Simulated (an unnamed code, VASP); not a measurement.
# Ti2NO2 (Ti2NO2 MXene monolayer) in two plane-wave programs

Aim: how closely do two programs agree when they are given the same cell, functional and k mesh? The structure shown is the end of the unnamed-code relaxation below.

Program: the unnamed code. Level of theory: plane waves, with VASP 6.6.1 beside it; PBE with D3(BJ). Results are calculated unless marked as measured.

**1. The starting structure**

The cell holds 5 atoms: 2 O, 2 Ti and 1 N. Cell: a = 2.978 Å, b = 2.978 Å, c = 40.416 Å, α = 90.0°, β = 90.0°, γ = 120.0°. Vacuum lies along c.

**2. The unnamed code: relaxation, PBE with D3(BJ)**

The unnamed code runs on its default PAW (the set named soft_2) files.

This run makes the geometry at which the two programs are then compared.

Contents of input.yaml:

```yaml
crystal:
  lattice:
    - [3.02874, 0.0, 0.0]
    - [-1.51437, 2.6229657815, 0.0]
    - [0.0, 0.0, 40.4158413354]
  atoms:
    - { symbol: O, position: [0.3333333333, 0.6666666667, 0.4416585035] }
    - { symbol: Ti, position: [0.6666666667, 0.3333333333, 0.4704308986], spin: 1.0 }
    - { symbol: "N", position: [0.0, 0.0, 0.5] }
    - { symbol: Ti, position: [0.3333333333, 0.6666666667, 0.5295691014], spin: 1.0 }
    - { symbol: O, position: [0.6666666667, 0.3333333333, 0.5583414965] }
  periodic: [true, true, false]
magnetization:
  spin_polarized: true
kpoints:
  mp_grid: { grid: [12, 12, 1] }
hamiltonian:
  xc: pbe
  dispersion: d3bj
scf:
  occupations: { method: fermi_dirac, width: 0.05 }
  convergence: { dr2_threshold: 1.0e-09 }
relax:
  f_tol: 0.004
  max_steps: 90
  cell: {}
output:
  write_potential: true
  write_density: true
  volumetric_format: npy
```

On the command line:

```
dft run input.yaml --threads 4 --pin off --max-ram 12288MiB --backend cpu --events-out ev --progress --plain --runs-dir out
```

Numbers of over 12 decimals in the logs are rounded to 6 here.

The log of the run:

```text
Warning: relax.cell: scf.convergence.dr2_threshold = 1e-9 eV is looser than the 2.3088717565e-10 eV advised for a relaxation that steers and ends on the stress (1e-10 eV for each atom of the cell: 5, times the square of relax.cell.stress_2d_tol = 0.05 N/m over 14.7 Å (the atoms' height at the walk's start and 5 Å past either face), 3.398e-2 GPa, over a crystal's default 0.05). What an SCF threshold leaves in a stress goes as its square root, and in the free energy as the threshold itself, and one threshold admits the most on a small cell: [figures from the program's tests cut] Set scf.convergence.dr2_threshold to 2.3088717565e-10 eV or tighter. [rest of the remark cut]
Engine: dft, x86_64-unknown-linux-gnu
Pseudopotentials: kind: paw
Pseudopotential: O, paw, valence charge 6, recommended cutoff 420 eV (normal), O.paw
Pseudopotential: Ti, paw, valence charge 12, recommended cutoff 420 eV (normal), Ti.paw
Pseudopotential: N, paw, valence charge 5, recommended cutoff 420 eV (normal), N.paw
Functional definition: PBE
  parameter kappa = 0.804
  parameter beta = 0.066725
  exchange = pbe_x(kappa = kappa, mu = beta*pi^2/3)
  correlation = pbe_c(beta = beta)
Crystal: 5 atoms, lattice volume = 321.075 Å³
Basis set: ecut = 420 eV, 6207 PW (Γ), exchange–correlation on 48×48×576 points (8 copies of the dense FFT grid, shifted against one another)
Bands: 27, of which v1, the nominal top of the filled ones, is band 21 counted from 1 (20 counted from 0)
Symmetry: 12 space group operations
Space group: P-3m1 (ITA 164), of the structure as read, at distance tolerance 6.8e-5 Å
Magnetic group: BNS 164.85 (UNI 1315), of the structure as read, at distance tolerance 6.8e-5 Å
k-points: 19 of 144
Non-local potential: O, projectors of the file, l = 0: 2, l = 1: 2, l = 2: 1
Non-local potential: Ti, projectors of the file, l = 0: 3, l = 1: 2, l = 2: 3, l = 3: 1
Non-local potential: N, projectors of the file, l = 0: 2, l = 1: 2, l = 2: 1
PAW form: soft (Blöchl's): semilocal exchange-correlation on the pseudo side does not see the compensation charge
PAW one-centre angular grid: O, 110 points (default); XC on 64 Gauss nodes
PAW one-centre angular grid: Ti, 590 points (default); XC on 64 Gauss nodes
PAW one-centre angular grid: N, 110 points (default); XC on 64 Gauss nodes
Initial density: superposition of atomic densities (neutral atoms: chi_scale 0, normalization atom)
Starting moments: Σ|m| = 2 μB on 2 of 5 sites
Initial wavefunctions: pseudopotential atomic-orbital guess
Functional: x = pbe(κ = 0.804, μ = 0.219515), c = pbe(β = 0.066725)
SCF iter   1: F=—  HF=-6531.296016 eV  |F-HF|=—  |Δ(HF+E_count)|=         —  Δρ=4.73e-2 (↑4.73e-2 ↓3.67e-2)  dr2=2.55e1  dr2_m=4.85e-1  M=0.646 μB ∫|m|=0.825 μB  β_m=0.30  ethr=3.10e-3  ⟨swp⟩=13.7  Hψ=7073  notcnv=0
Mixer restart at iter 1: flushing history
preconditioner: auto → LDOS  [metal: Δε(μ)=0.009 eV  Ē_g=10.889 eV  σ=0.050 eV  W_gap=0.04  n_scr=24 (ndim 8)  ℏωp=10.4 eV  f_vac=0.800  D(μ)=1.71/eV (n_scr^D=12)]
spin=Collinear: LDOS preconditioning applied to the charge; magnetization (m = ρ↑ − ρ↓) channel mixes plain (no charge-response kernel on spin).
SCF iter   2: F=—  HF=-6526.676621 eV  |F-HF|=—  |Δ(HF+E_count)|=    4.62e0  Δρ=2.40e-2 (↑2.40e-2 ↓1.62e-2)  dr2=6.02e0  dr2_m=2.28e-1  M=0.590 μB ∫|m|=0.805 μB  β_m=0.42  ethr=3.10e-3  ⟨swp⟩=5.6  Hψ=3384  notcnv=0  defer=37
SCF iter   3: F=—  HF=-6525.452485 eV  |F-HF|=—  |Δ(HF+E_count)|=    1.22e0  Δρ=6.82e-3 (↑6.82e-3 ↓6.72e-3)  dr2=1.32e-1  dr2_m=5.22e-2  M=0.468 μB ∫|m|=0.667 μB  β_m=0.52  ethr=3.10e-3  ⟨swp⟩=4.9  Hψ=3002  notcnv=0  defer=36
SCF iter   4: F=—  HF=-6525.609464 eV  |F-HF|=—  |Δ(HF+E_count)|=         —  Δρ=5.89e-3 (↑5.89e-3 ↓4.32e-3)  dr2=3.62e-2  dr2_m=6.72e-2  M=0.151 μB ∫|m|=0.267 μB  β_m=0.52  ethr=3.23e-4  ⟨swp⟩=4.9  Hψ=2592  notcnv=0  defer=25
SCF iter   5: F=—  HF=-6525.603049 eV  |F-HF|=—  |Δ(HF+E_count)|=   6.42e-3  Δρ=2.62e-3 (↑2.62e-3 ↓2.40e-3)  dr2=3.56e-3  dr2_m=1.77e-2  M=0.101 μB ∫|m|=0.179 μB  β_m=0.76  ethr=8.83e-5  ⟨swp⟩=3.2  Hψ=2061  notcnv=0  defer=25
SCF iter   6: F=—  HF=-6525.605103 eV  |F-HF|=—  |Δ(HF+E_count)|=   2.05e-3  Δρ=8.56e-4 (↑3.13e-4 ↓8.56e-4)  dr2=2.41e-3  dr2_m=7.34e-4  M=0.029 μB ∫|m|=0.054 μB  β_m=0.75  ethr=8.67e-6  ⟨swp⟩=3.3  Hψ=2616  notcnv=0  defer=25
[...]
iter 1 solved again at ethr=3.11e-7 eV; its pass at ethr=3.10e-3 eV (dr2=1.28e-4 eV) is discarded
SCF iter   1: F=—  HF=-6526.462940 eV  |F-HF|=—  |Δ(HF+E_count)|=         —  Δρ=1.89e-6 (↑1.89e-6 ↓1.85e-6)  dr2=1.14e-8  dr2_m=2.95e-11  M=0.000 μB ∫|m|=0.000 μB  β_m=0.65  ethr=3.11e-7  ⟨swp⟩=6.9  Hψ=12266  notcnv=0
eigensolver tolerance schedule: the retry pair's looser diagonalisation over-reported the residual by 11176.53 of it (diagonalisation noise at an unbounded share of the residual, at the tolerance the schedule requests for it); recorded, not acted on — ethr = c·dr2/N_el stays at c = 1.0e-1
preconditioner: auto → LDOS  [metal: Δε(μ)=0.048 eV  Ē_g=9.427 eV  σ=0.050 eV  W_gap=0.24  n_scr=22 (ndim 8)  ℏωp=10.5 eV  f_vac=0.816  D(μ)=2.99/eV (n_scr^D=16)]
spin=Collinear: LDOS preconditioning applied to the charge; magnetization (m = ρ↑ − ρ↓) channel mixes plain (no charge-response kernel on spin).
SCF iter   2: F=—  HF=-6526.463054 eV  |F-HF|=—  |Δ(HF+E_count)|=   1.14e-4  Δρ=9.31e-7 (↑8.82e-7 ↓9.31e-7)  dr2=5.74e-9  dr2_m=1.52e-11  M=0.000 μB ∫|m|=0.000 μB  β_m=0.44  ethr=2.78e-11  ⟨swp⟩=6.4  Hψ=4268  notcnv=0
SCF iter   3: F=—  HF=-6526.463054 eV  |F-HF|=—  |Δ(HF+E_count)|=   2.12e-9  Δρ=5.63e-7 (↑5.38e-7 ↓5.63e-7)  dr2=1.08e-9  dr2_m=1.22e-11  M=0.000 μB ∫|m|=0.000 μB  β_m=0.72  ethr=1.40e-11  ⟨swp⟩=2.9  Hψ=1738  notcnv=0
SCF iter   4: F=-6526.463054 eV  HF=-6526.463054 eV  |F-HF|=6.11e-10  |Δ(HF+E_count)|=  8.96e-10  Δρ=1.29e-7 (↑1.29e-7 ↓1.15e-7)  dr2=1.59e-10  dr2_m=1.11e-12  M=0.000 μB ∫|m|=0.000 μB  ethr=2.44e-12  ⟨swp⟩=13.5  Hψ=8975  notcnv=0
the starting moments were not kept: the SCF closed with an absolute magnetisation of 5.6e-6 μB, where they sum to 2 μB in size (2 sites). That is at most 0.1 of that sum. Measured as dr2_m measures the in/out step, that magnetisation stands 6.6e-12 eV from none, at or under the dr2_threshold of 1.0e-9 eV: it is no larger than a step whose dr2_m would equal this threshold.
SCF 8 converged in 4 iterations: F = -6526.463054 eV  dr2 = 1.59e-10
relax step   8: F+E_penalty+E_count = -6526.46305441 eV  Δ(F+E_penalty+E_count) = +2.201e-4 eV  max|allowed force component| = 1.621e-3 eV/Å  Δτ_max = 0.0000 Å  P = -0.000 N/m  Ω = 310.307 Å³  fix = [c, alpha, beta]  reactions: c -0.000 N/m  stress off target by 4.08e-4 N/m on what of the cell is left free  SCF on the basis re-selected at this cell (its energy is not comparable with the rows above)  (4 SCF iters)
basis re-selected at this cell: Δ(F+E_penalty+E_count) = +2.201e-4 eV, ΔP = -0.003 N/m vs the last step (what re-selecting the basis moved, of the pressure what is left beyond the Pulay correction that the steps carried, after the strain that the cell walked since its last selection, with what the two solves' SCF thresholds leave and, on support functions, any second-order correction that the steps lacked; it is no m [...]
WARN: The output density's exchange-correlation potential varies sharply where the density is thin. Do not read a vacuum level from v_tot or v_xc, or from such a field of the output density. On a cell that repeats whose density bears no net charge and no dipole along the vacuum's axis use v_es (v_loc + v_h of the components); under efield.dipole_correction with no amplitude use v_es + v_field, which holds any externa [...]
SCF converged after 4 iterations
Magnetization: 0.0000 μB (20.5000 up, 20.5000 down)
Absolute magnetization: 0.0000 μB (∫|ρ↑−ρ↓|, with the PAW one-centre terms)
Spin contamination: 0.0000 ħ² per cell (⟨S²⟩ above its minimum at these occupations)
Per-site moments (μB) at R_I (Å): [(7.509141127943008e-8, 0.810287), (1.5692246745643915e-6, 0.810287), (-3.7507497382874733e-7, 0.879586), (1.569224674514115e-6, 0.810287), (7.509141125523665e-8, 0.810287)]
Free energy (F): -6526.463054 eV
Harris-Foulkes:  -6526.463054 eV  (|F-HF|=6.11e-10)
Internal energy: -6526.438174 eV  (E = F + TS)
E sigma→0 (E₀):  -6526.450614 eV
Entropy (-TS):   -0.024881 eV (-4.976 meV/atom)
Fermi energy:    -5.772566 eV
--- Per-component energies (eV) ---
  E_band       = -1077.293506
  E_kinetic    = 1029.561444
  E_local      = -165976.628981  (includes V_loc(G=0)·N_el)
  E_nonlocal   = 150.394261
  E_hartree    = 82329.687846
  E_xc         = -406.003907
  E_vxc        = -513.205640  (∫ρ·V_xc dr)
  E_paw        = -2535.118741  (= ΣΔE_a)
  E_vpaw       = -426.797252  (= ΣTr[D̂ρ^β])
  E_aug_tail   = 0.005281  (compensation charges beyond the density's cutoff)
  E_ewald      = 78882.867853
  E_disp       = -1.203230  (pairwise vdW)
  E_smearing   = -0.024881  (= −TS)
  E_closure    = -0.000000  (closes the sum)
  Σ components = -6526.463054   (vs F -6526.463054, Δ=0.00e0)
--- Forces (eV/Å), atoms counted from 1 ---
  atom   1  O     -0.00000000     0.00000000     0.00102985
  atom   2  Ti     0.00000000     0.00000000    -0.00162111
  atom   3  N      0.00000000    -0.00000000     0.00000000
  atom   4  Ti    -0.00000000    -0.00000000     0.00162111
  atom   5  O      0.00000000    -0.00000000    -0.00102985
  max |Σ_I F_I| component: 3.24e-17 eV/Å
--- 2D stress c σ (N/m, compression-positive) ---
       -0.000408       0.000000      -0.000000
        0.000000      -0.000408       0.000000
       -0.000000       0.000000      -0.000000
  P = ½ c Tr σ = -0.0004 N/m
--- Band table (eV; the first three rows and the last of 38) ---
  k-point 0 ↑: bands = [... 17 lower, -8.5771, -8.0508, -8.0508, -5.7419, -5.7419, -4.9910, -4.7973, -4.7973, ... 2 higher]
  k-point 1 ↑: bands = [... 17 lower, -8.5775, -8.3936, -8.2932, -5.6560, -5.4862, -5.1404, -4.7789, -4.5245, ... 2 higher]
  k-point 2 ↑: bands = [... 17 lower, -9.6118, -8.7521, -8.2970, -5.8123, -5.1002, -4.9045, -4.5764, -4.2424, ... 2 higher]
  k-point 18 ↓: bands = [... 17 lower, -10.1783, -9.5860, -9.5860, -5.1816, -4.7646, -4.7646, -3.9597, -3.8309, ... 2 higher]
  the weakly bound empty levels are not read free of the cell's end (no_gap_told)
--- Relaxed structure (6 steps of the walk, 6 accepted, 2 SCFs on fresh bases) ---
  F+E_penalty+E_count = -6526.46305441 eV   max|allowed force component| = 1.621e-3 eV/Å   (the final SCF, on the basis selected at the relaxed cell)
  cell:  # Å, volume = 310.3069 Å³
    - [2.977519, 0, 0]
    - [-1.488760, 2.578607, 0]
    - [0, 0, 40.4158413354]
  atoms:
    - { symbol: O, position: [0.333333, 0.666667, 0.445267] }
    - { symbol: Ti, position: [0.666667, 0.333333, 0.468785] }
    - { symbol: N, position: [0, 0, 0.500000] }
    - { symbol: Ti, position: [0.333333, 0.666667, 0.531215] }
    - { symbol: O, position: [0.666667, 0.333333, 0.554733] }
```

The job ended after 58 s (4 threads of Intel Xeon 6975P-C (Granite Rapids), shared host; peak memory 0.94 GiB).

In the SCF lines HF is the Harris–Foulkes energy and dr2 the Hartree energy of the density residual, in eV; the loop may stop once dr2 is under the threshold and the program's other checks hold. Hψ counts applications of the Hamiltonian.

[end of part 1 of 2]

[Lines on the potential files, build, host, timing and source positions are cut from VASP's logs without a mark.]

[Logs are printed without paths, hosts, clocks, repeated set-up lines and the standing remarks that a program may print on its own settings, such as how far it seeks lower states.]

[Hosts, paths, dates, database ids (printed as entryN), source tags and the programs' standing remarks are cut or masked in the printed files.]

[VASP runs that did not converge can be left out without a line of their own.]
